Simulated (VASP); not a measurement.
Level of theory: LDA (Ceperley-Alder, Perdew-Zunger), VASP's LDA PAW potentials (set 64) (plane waves; VASP 6.6.1).

A VASP calculation is set up with these files.

File KPOINTS:
```
Automatic mesh
0
Gamma
13 13 7
0 0 0
```

File POSCAR:
```
Tl
1.0
  1.6255452160  -2.8155270645   0.0000000000
  1.6255452160   2.8155270645   0.0000000000
  0.0000000000   0.0000000000   5.1241222892
Tl
2
direct
  0.3333330000   0.6666670000   0.2500000000
  0.6666670000   0.3333330000   0.7500000000
```

INCAR:
```
LMAXMIX  =  4
SIGMA  =  0.1   # width (eV)
ENCUT  =  500   # plane-wave cut-off (eV)
LWAVE  =  F
SYSTEM  =  Tl
ISIF  =  3   # ions, shape and volume
PREC  =  Accurate
ISMEAR  =  1   # Methfessel-Paxton
NSW  =  40
ALGO  =  Normal   # blocked Davidson
LREAL  =  F   # projection in real space or not
EDIFF  =  1E-6   # SCF stop (eV)
LCHARG  =  F
EDIFFG  =  -0.02   # ionic stop
IBRION  =  2   # conjugate gradients
NELM  =  100   # most electronic steps
PSTRESS  =  200   # kbar
LASPH  =  T   # aspherical one-centre terms
```

POTCAR, in this order: Tl_d (LDA.64 set). Program: vasp_std.

Output of the run:

### OUTCAR
```
 ion  position               nearest neighbor table
   1  0.333  0.667  0.250-   2 3.18   2 3.18   2 3.18   2 3.18   2 3.18   2 3.18
   2  0.667  0.333  0.750-   1 3.18   1 3.18   1 3.18   1 3.18   1 3.18   1 3.18
  LATTYP: Found a hexagonal cell.
 ALAT       =     3.2510905709
 C/A-ratio  =     1.5761241274
 Subroutine PRICEL returns:
 Original cell was already a primitive cell.
 Subroutine GETGRP returns: Found 24 space group operations
The static configuration has the point symmetry D_3d.
 The point group associated with its full space group is D_6h.
The dynamic configuration has the point symmetry D_3d.
 Subroutine INISYM returns: Found 24 space group operations
 Subroutine IBZKPT returns following result:
 Found     84 irreducible k-points:

 Following reciprocal coordinates:
            Coordinates               Weight
  0.000000  0.000000  0.000000      1.000000
  0.076923 -0.000000  0.000000      6.000000
  0.153846  0.000000  0.000000      6.000000
  0.230769  0.000000  0.000000      6.000000
  0.307692  0.000000  0.000000      6.000000
  0.384615  0.000000  0.000000      6.000000
  0.461538  0.000000  0.000000      6.000000
...
```

File OSZICAR:
```
...
DAV:   9    -0.430629093766E+01   -0.34675E-07   -0.13088E-06  1678   0.111E-02
   2 F= 0.40513497E+00 E0= 0.40533757E+00  d E =0.209817E+00
       N       E                     dE             d eps       ncg     rms          rms(c)
DAV:   1    -0.101556754356E+02   -0.58494E+01   -0.91752E+01  2889   0.104E+02    0.124E+01
DAV:   2    -0.603048407412E+01    0.41252E+01   -0.75731E+00  2869   0.248E+01    0.551E+00
DAV:   3    -0.535622742833E+01    0.67426E+00   -0.18491E+00  2936   0.132E+01    0.460E+00
DAV:   4    -0.532037330853E+01    0.35854E-01   -0.71332E-02  3000   0.189E+00    0.912E-01
DAV:   5    -0.531369138451E+01    0.66819E-02   -0.23916E-02  3166   0.162E+00    0.106E-01
DAV:   6    -0.531363819118E+01    0.53193E-04   -0.88729E-04  2940   0.226E-01    0.646E-02
DAV:   7    -0.531364257785E+01   -0.43867E-05   -0.24424E-05  3124   0.485E-02    0.148E-02
DAV:   8    -0.531364261463E+01   -0.36785E-07   -0.50661E-06  2927   0.228E-02
   3 F= 0.63142430E-01 E0= 0.63340683E-01  d E =-.132176E+00
       N       E                     dE             d eps       ncg     rms          rms(c)
DAV:   1    -0.530411878525E+01    0.95238E-02   -0.21437E-02  2888   0.149E+00    0.185E-01
DAV:   2    -0.530307188725E+01    0.10469E-02   -0.21671E-03  2898   0.459E-01    0.715E-02
DAV:   3    -0.530292965909E+01    0.14223E-03   -0.50061E-04  2893   0.227E-01    0.535E-02
DAV:   4    -0.530292710108E+01    0.25580E-05   -0.39409E-05  3006   0.424E-02    0.941E-03
DAV:   5    -0.530292533642E+01    0.17647E-05   -0.10329E-05  2981   0.318E-02    0.459E-03
DAV:   6    -0.530292529109E+01    0.45331E-07   -0.27018E-07  1453   0.466E-03
   4 F= 0.63023800E-01 E0= 0.63232841E-01  d E =-.132295E+00
       N       E                     dE             d eps       ncg     rms          rms(c)
DAV:   1    -0.529433774990E+01    0.85876E-02   -0.16503E-02  2891   0.131E+00    0.163E-01
DAV:   2    -0.529352827181E+01    0.80948E-03   -0.16752E-03  2897   0.403E-01    0.629E-02
DAV:   3    -0.529341801241E+01    0.11026E-03   -0.38694E-04  2891   0.200E-01    0.469E-02
DAV:   4    -0.529341592664E+01    0.20858E-05   -0.30376E-05  3003   0.373E-02    0.814E-03
DAV:   5    -0.529341458340E+01    0.13432E-05   -0.79065E-06  2930   0.278E-02    0.401E-03
DAV:   6    -0.529341454741E+01    0.35996E-07   -0.20918E-07  1447   0.410E-03
   5 F= 0.63041889E-01 E0= 0.63260092E-01  d E =-.132276E+00
       N       E                     dE             d eps       ncg     rms          rms(c)
DAV:   1    -0.529892042185E+01   -0.55058E-02   -0.31016E-01  2984   0.441E+00    0.387E-01
DAV:   2    -0.529369976146E+01    0.52207E-02   -0.39697E-03  2955   0.646E-01    0.223E-01
DAV:   3    -0.529128052647E+01    0.24192E-02   -0.46902E-03  3098   0.675E-01    0.384E-02
DAV:   4    -0.529129880717E+01   -0.18281E-04   -0.28384E-04  3000   0.149E-01    0.131E-02
DAV:   5    -0.529129813052E+01    0.67665E-06   -0.81008E-06  3220   0.318E-02
   6 F= 0.61748023E-01 E0= 0.62006796E-01  d E =-.129387E-02
       N       E                     dE             d eps       ncg     rms          rms(c)
DAV:   1    -0.529163447397E+01   -0.33567E-03   -0.68817E-02  2961   0.208E+00    0.180E-01
DAV:   2    -0.529049721046E+01    0.11373E-02   -0.87781E-04  2941   0.305E-01    0.104E-01
DAV:   3    -0.528997212042E+01    0.52509E-03   -0.10132E-03  3090   0.315E-01    0.184E-02
DAV:   4    -0.528997604401E+01   -0.39236E-05   -0.61760E-05  3009   0.693E-02    0.610E-03
DAV:   5    -0.528997586931E+01    0.17470E-06   -0.14749E-06  2395   0.138E-02
   7 F= 0.61403852E-01 E0= 0.61694923E-01  d E =-.163804E-02
       N       E                     dE             d eps       ncg     rms          rms(c)
DAV:   1    -0.529319069725E+01   -0.32147E-02   -0.27396E-01  2967   0.415E+00    0.360E-01
DAV:   2    -0.528863575083E+01    0.45549E-02   -0.35406E-03  2929   0.608E-01    0.208E-01
DAV:   3    -0.528653274934E+01    0.21030E-02   -0.40669E-03  3092   0.627E-01    0.363E-02
DAV:   4    -0.528654842621E+01   -0.15677E-04   -0.24533E-04  2993   0.137E-01    0.122E-02
DAV:   5    -0.528654786228E+01    0.56393E-06   -0.54909E-06  3209   0.259E-02
   8 F= 0.61376036E-01 E0= 0.61728999E-01  d E =-.166585E-02
       N       E                     dE             d eps       ncg     rms          rms(c)
DAV:   1    -0.529073037784E+01   -0.41820E-02   -0.86631E-02  2965   0.234E+00    0.203E-01
DAV:   2    -0.528928284990E+01    0.14475E-02   -0.11129E-03  2930   0.344E-01    0.118E-01
DAV:   3    -0.528861292629E+01    0.66992E-03   -0.12963E-03  3075   0.356E-01    0.214E-02
DAV:   4    -0.528861780704E+01   -0.48808E-05   -0.80023E-05  3019   0.790E-02    0.683E-03
DAV:   5    -0.528861748314E+01    0.32390E-06   -0.20076E-06  2458   0.159E-02
   9 F= 0.61274938E-01 E0= 0.61601331E-01  d E =-.176695E-02
       N       E                     dE             d eps       ncg     rms          rms(c)
DAV:   1    -0.528819891679E+01    0.41889E-03   -0.10064E-02  2964   0.796E-01    0.695E-02
DAV:   2    -0.528802969610E+01    0.16922E-03   -0.13019E-04  2928   0.117E-01    0.402E-02
DAV:   3    -0.528795180837E+01    0.77888E-04   -0.15079E-04  3085   0.121E-01    0.717E-03
DAV:   4    -0.528795237937E+01   -0.57100E-06   -0.92154E-06  2977   0.267E-02
  10 F= 0.61274399E-01 E0= 0.61613683E-01  d E =-.176749E-02
       N       E                     dE             d eps       ncg     rms          rms(c)
DAV:   1    -0.528812978036E+01   -0.17797E-03   -0.59016E-04  2950   0.193E-01    0.171E-02
DAV:   2    -0.528811961570E+01    0.10165E-04   -0.80247E-06  2946   0.291E-02    0.991E-03
DAV:   3    -0.528811486343E+01    0.47523E-05   -0.91428E-06  3081   0.299E-02    0.175E-03
DAV:   4    -0.528811489724E+01   -0.33811E-07   -0.53637E-07  1450   0.659E-03
  11 F= 0.61271319E-01 E0= 0.61607559E-01  d E =-.177057E-02
       N       E                     dE             d eps       ncg     rms          rms(c)
DAV:   1    -0.528840436284E+01   -0.28950E-03   -0.14603E-03  2973   0.303E-01    0.263E-02
DAV:   2    -0.528838026160E+01    0.24101E-04   -0.18523E-05  2931   0.444E-02    0.152E-02
DAV:   3    -0.528836907054E+01    0.11191E-04   -0.21558E-05  3084   0.459E-02    0.274E-03
DAV:   4    -0.528836914789E+01   -0.77344E-07   -0.12811E-06  1739   0.102E-02
  12 F= 0.61270609E-01 E0= 0.61601883E-01  d E =-.177128E-02
       N       E                     dE             d eps       ncg     rms          rms(c)
DAV:   1    -0.531445868998E+01   -0.26090E-01   -0.84412E-02  2885   0.296E+00    0.369E-01
DAV:   2    -0.531033836311E+01    0.41203E-02   -0.84734E-03  2892   0.901E-01    0.143E-01
DAV:   3    -0.530976921178E+01    0.56915E-03   -0.19681E-03  2890   0.450E-01    0.107E-01
DAV:   4    -0.530975670561E+01    0.12506E-04   -0.14625E-04  2984   0.819E-02    0.165E-02
DAV:   5    -0.530975031089E+01    0.63947E-05   -0.40314E-05  2997   0.633E-02    0.835E-03
DAV:   6    -0.530974996194E+01    0.34895E-06   -0.13049E-06  1530   0.105E-02
  13 F= 0.61357795E-01 E0= 0.61687778E-01  d E =0.871855E-04
       N       E                     dE             d eps       ncg     rms          rms(c)
DAV:   1    -0.529816489918E+01    0.11585E-01   -0.33702E-02  2883   0.186E+00    0.233E-01
DAV:   2    -0.529650697197E+01    0.16579E-02   -0.34316E-03  2894   0.578E-01    0.900E-02
DAV:   3    -0.529628097216E+01    0.22600E-03   -0.79153E-04  2885   0.286E-01    0.670E-02
DAV:   4    -0.529627663468E+01    0.43375E-05   -0.62371E-05  2986   0.534E-02    0.118E-02
DAV:   5    -0.529627385414E+01    0.27805E-05   -0.16143E-05  2994   0.397E-02    0.574E-03
DAV:   6    -0.529627378330E+01    0.70846E-07   -0.40988E-07  1470   0.570E-03
  14 F= 0.61233577E-01 E0= 0.61564251E-01  d E =-.370326E-04
```

OUTCAR:
```
------------------------ aborting loop because EDIFF is reached ----------------------------------------
  FORCE on cell =-STRESS in cart. coord.  units (eV):
  Direction    XX          YY          ZZ          XY          YZ          ZX
  --------------------------------------------------------------------------------------
  Total        5.3571632      5.3571642      5.3632143      0.0000000     -0.0000000      0.0000000
  in kB      199.9871508    199.9871893    200.2130452      0.0000000     -0.0000000      0.0000000
  external PRESSURE =       0.0624618 kB  Pullay stress =     200.0000000 kB
  volume of cell :       42.92
      direct lattice vectors                 reciprocal lattice vectors
     1.570697949 -2.720528913  0.000000000     0.318329823 -0.183787791  0.000000000
     1.570697949  2.720528913 -0.000000000     0.318329823  0.183787791 -0.000000000
    -0.000000000  0.000000000  5.021891726     0.000000000  0.000000000  0.199128148
 POSITION                                       TOTAL-FORCE (eV/Angst)
 -----------------------------------------------------------------------------------
      1.57070      0.90684      1.25547        -0.000000      0.000000      0.000000
      1.57070     -0.90684      3.76642         0.000000     -0.000000     -0.000000
 -----------------------------------------------------------------------------------
    total drift:                               -0.000000      0.000380      0.000007
  FREE ENERGIE OF THE ION-ELECTRON SYSTEM (eV)
  ---------------------------------------------------
  free  energy   TOTEN  =        -5.2962737833 eV

  energy  without entropy=       -5.2952817591  energy(sigma->0) =       -5.29594311
  enthalpy is  TOTEN    =         0.0612335766 eV   P V=        5.3575073599

 reached required accuracy - stopping structural energy minimisation
```
(Selected blocks of OUTCAR.)

**CONTCAR**
```
Tl
   1.00000000000000
     1.5706979490942534   -2.7205289127141730    0.0000000000000000
     1.5706979490942534    2.7205289127141730   -0.0000000000000000
    -0.0000000000000000    0.0000000000000000    5.0218917264107867
  Tl
     2
Direct
     0.3333330000000032    0.6666669999999968    0.2500000000000000
     0.6666669999999968    0.3333330000000032    0.7500000000000000
```

File OUTCAR:
```
 val. band max:        9.9524825574   @ k =   0.2308   0.2308   0.4286

 cond. band min:       9.9778023463   @ k =   0.3846   0.0769   0.2857


 Fermi energy:         9.9675437604

 k-point     1 :       0.0000    0.0000    0.0000
  band No.  band energies     occupation
      1      -2.9236      2.00000
      2      -2.5339      2.00000
      3      -2.2500      2.00000
      4      -2.2203      2.00000
      5      -2.2203      2.00000
      6      -2.1010      2.00000
      7      -2.1010      2.00000
      8      -1.9752      2.00000
      9      -1.9752      2.00000
     10      -1.3088      2.00000
     11      -1.3088      2.00000
     12       5.0033      2.00000
     13       5.6512      2.00000
     14      19.8712      0.00000
     15      19.8713      0.00000
     16      20.5952      0.00000
     17      22.0454      0.00000

 k-point     2 :       0.0769   -0.0000    0.0000
  band No.  band energies     occupation
      1      -2.8732      2.00000
      2      -2.4431      2.00000
      3      -2.2714      2.00000
      4      -2.1702      2.00000
      5      -2.1534      2.00000
      6      -2.0956      2.00000
      7      -2.0550      2.00000
      8      -2.0087      2.00000
      9      -2.0004      2.00000
     10      -1.3760      2.00000
     11      -1.2978      2.00000
     12       5.0711      2.00000
     13       5.8770      2.00000
     14      18.2199      0.00000
     15      19.1289      0.00000
     16      20.3197      0.00000
     17      22.5248      0.00000

 k-point     3 :       0.1538    0.0000    0.0000
  band No.  band energies     occupation
      1      -2.7711      2.00000
      2      -2.4358      2.00000
      3      -2.2179      2.00000
      4      -2.1124      2.00000
      5      -2.0781      2.00000
      6      -2.0656      2.00000
      7      -2.0290      2.00000
      8      -1.9244      2.00000
      9      -1.7626      2.00000
     10      -1.5328      2.00000
     11      -1.2719      2.00000
...
```

Energy and stress use the plane-wave basis of the starting cell. Unless said otherwise, spin-orbit coupling is left out, though it shifts the bands of the heavy elements here.

The compound is Tl in the hcp structure. This run relaxes it under an external pressure of 20 GPa. Symmetry was kept, so distortions that lower it aren't found.
